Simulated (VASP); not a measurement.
These are PBEsol GGA, VASP's PBE PAW potentials (set 64) (plane waves; VASP 6.6.1) values and carry that method's errors.

The input files of a VASP run:

### INCAR
```
! general
SYSTEM =SrZrN2
PREC   =Accurate
ENCUT  =520
LREAL  =.FALSE.
LASPH  =.TRUE.

! electronic loop
EDIFF  =1E-7
NELM   =100
ALGO   =Normal
LMAXMIX=4

! smearing
ISMEAR =-5

! functional
GGA    =PS

! ions
ISIF   =2

! output
LWAVE  =.FALSE.
LCHARG =.TRUE.
LORBIT =11
NEDOS  =601

! other
LEFG   =.TRUE.
```

File POSCAR:
```
SrZrN2
6.1863530
  0.2708514669   0.1563761484   0.9498347151
 -0.2708514669   0.1563761484   0.9498347151
  0.0000000000  -0.3127522969   0.9498347151
Sr Zr N
1 1 2
Direct
  0.0000000000   0.0000000000   0.0000000000
  0.5000000000   0.5000000000   0.5000000000
  0.7665082163   0.7665082163   0.7665082163
  0.2334917837   0.2334917837   0.2334917837
```

File KPOINTS:
```
Automatic mesh
0
Gamma
9 9 9
0 0 0
```

POTCAR, in this order: Sr_sv Zr_sv N (PBE.64 set). Program: vasp_std.

Output

File OUTCAR:
```
 ion  position               nearest neighbor table
   1  0.000  0.000  0.000-   3 2.62   4 2.62   3 2.62   3 2.62   4 2.62   4 2.62   2 3.52   2 3.52
                             2 3.52   2 3.52   2 3.52   2 3.52
   2  0.500  0.500  0.500-   4 2.27   3 2.27   4 2.27   4 2.27   3 2.27   3 2.27   1 3.52   1 3.52
                             1 3.52   1 3.52   1 3.52   1 3.52
   3  0.767  0.767  0.767-   2 2.27   2 2.27   2 2.27   1 2.62   1 2.62   1 2.62
   4  0.233  0.233  0.233-   2 2.27   2 2.27   2 2.27   1 2.62   1 2.62   1 2.62
  LATTYP: Found a trigonal (rhomboedric) cell.
 ALAT       =     6.1863530090
 COS(alpha) =     0.8532789661
 Subroutine PRICEL returns:
 Original cell was already a primitive cell.
 Subroutine GETGRP returns: Found 12 space group operations
The static configuration has the point symmetry D_3d.
The dynamic configuration has the point symmetry D_3d.
 Subroutine INISYM returns: Found 12 space group operations
 Subroutine IBZKPT returns following result:
 Found     85 irreducible k-points:

 Following reciprocal coordinates:
            Coordinates               Weight
  0.000000  0.000000  0.000000      1.000000
  0.111111  0.000000  0.000000      6.000000
  0.222222  0.000000  0.000000      6.000000
  0.333333  0.000000  0.000000      6.000000
  0.444444  0.000000  0.000000      6.000000
  0.111111  0.111111  0.000000      6.000000
  0.222222  0.111111  0.000000     12.000000
  0.333333  0.111111  0.000000     12.000000
  0.444444  0.111111  0.000000     12.000000
 -0.444444  0.111111 -0.000000     12.000000
 -0.333333  0.111111 -0.000000     12.000000
 -0.222222  0.111111 -0.000000     12.000000
 -0.111111  0.111111  0.000000      6.000000
  0.222222  0.222222  0.000000      6.000000
  0.333333  0.222222  0.000000     12.000000
  0.444444  0.222222  0.000000     12.000000
 -0.444444  0.222222 -0.000000     12.000000
 -0.333333  0.222222  0.000000     12.000000
 -0.222222  0.222222  0.000000      6.000000
...
```

OSZICAR:
```
       N       E                     dE             d eps       ncg     rms          rms(c)
DAV:   1     0.235673651988E+03    0.23567E+03   -0.17613E+04  3400   0.161E+03
DAV:   2    -0.218339319302E+02   -0.25751E+03   -0.24487E+03  4168   0.386E+02
DAV:   3    -0.400434431549E+02   -0.18210E+02   -0.18029E+02  5684   0.889E+01
DAV:   4    -0.406471754270E+02   -0.60373E+00   -0.60291E+00  4584   0.142E+01
DAV:   5    -0.406593595408E+02   -0.12184E-01   -0.12182E-01  4800   0.194E+00    0.323E+01
DAV:   6    -0.341660257548E+02    0.64933E+01   -0.41489E+01  3976   0.379E+01    0.273E+01
DAV:   7    -0.340040545055E+02    0.16197E+00   -0.39808E+00  4544   0.118E+01    0.147E+01
DAV:   8    -0.339518719380E+02    0.52183E-01   -0.46681E-01  4140   0.466E+00    0.908E-01
DAV:   9    -0.339428732583E+02    0.89987E-02   -0.60591E-02  4988   0.145E+00    0.839E-01
DAV:  10    -0.339426830034E+02    0.19025E-03   -0.13487E-02  4120   0.892E-01    0.168E-01
DAV:  11    -0.339425551482E+02    0.12786E-03   -0.31990E-03  3868   0.382E-01    0.130E-01
DAV:  12    -0.339425295925E+02    0.25556E-04   -0.47808E-04  3836   0.162E-01    0.426E-02
DAV:  13    -0.339425322440E+02   -0.26515E-05   -0.47901E-05  4340   0.525E-02    0.202E-02
DAV:  14    -0.339425322210E+02    0.23015E-07   -0.33611E-06  4708   0.138E-02    0.289E-03
DAV:  15    -0.339425322313E+02   -0.10286E-07   -0.20570E-07  3048   0.349E-03
   1 F= -.33942532E+02 E0= -.33942532E+02  d E =0.000000E+00
```

OUTCAR:
```
------------------------ aborting loop because EDIFF is reached ----------------------------------------
  FORCE on cell =-STRESS in cart. coord.  units (eV):
  Direction    XX          YY          ZZ          XY          YZ          ZX
  --------------------------------------------------------------------------------------
  Total        0.0078941      0.0078941      0.0249933      0.0000000      0.0000000      0.0000000
  in kB        0.2213128      0.2213127      0.7006948      0.0000000      0.0000000      0.0000000
  external PRESSURE =       0.3811068 kB  Pullay stress =       0.0000000 kB
  volume of cell :       57.15
      direct lattice vectors                 reciprocal lattice vectors
     1.675582785  0.967398055  5.876012839     0.298403639  0.172283442  0.056727809
    -1.675582785  0.967398055  5.876012839    -0.298403639  0.172283442  0.056727809
     0.000000000 -1.934796110  5.876012839     0.000000000 -0.344566884  0.056727809
 POSITION                                       TOTAL-FORCE (eV/Angst)
 -----------------------------------------------------------------------------------
      0.00000      0.00000      0.00000         0.000000     -0.000000      0.000000
      0.00000      0.00000      8.81402         0.000000     -0.000000      0.000000
      0.00000      0.00000     13.51204         0.000000     -0.000000     -0.020202
      0.00000      0.00000      4.11600         0.000000      0.000000      0.020202
 -----------------------------------------------------------------------------------
    total drift:                                0.000000      0.000000     -0.000000
  FREE ENERGIE OF THE ION-ELECTRON SYSTEM (eV)
  ---------------------------------------------------
  free  energy   TOTEN  =       -33.9425322313 eV

  energy  without entropy=      -33.9425322313  energy(sigma->0) =      -33.94253223

 total charge

# of ion       s       p       d       tot
------------------------------------------
    1        2.026   5.801   0.340   8.166
    2        2.182   6.049   1.485   9.716
    3        1.244   2.416   0.000   3.660
    4        1.244   2.416   0.000   3.660
--------------------------------------------------
tot          6.695  16.681   1.825  25.202

 Electric field gradients after diagonalization (V/A^2)
 (convention: |V_zz| > |V_xx| > |V_yy|)
----------------------------------------------------------------------
 ion       V_xx      V_yy      V_zz     asymmetry (V_yy - V_xx)/ V_zz
----------------------------------------------------------------------
   1      51.298    51.296  -102.594       0.000
   2     -15.305   -15.302    30.607       0.000
   3      -1.454    -1.454     2.907       0.000
   4      -1.454    -1.454     2.907       0.000
```
(Selected blocks of OUTCAR.)

The structure comes from a computed database's SrZrN2 entry (R-3m); how it stands against other phases isn't given here. It was relaxed first.
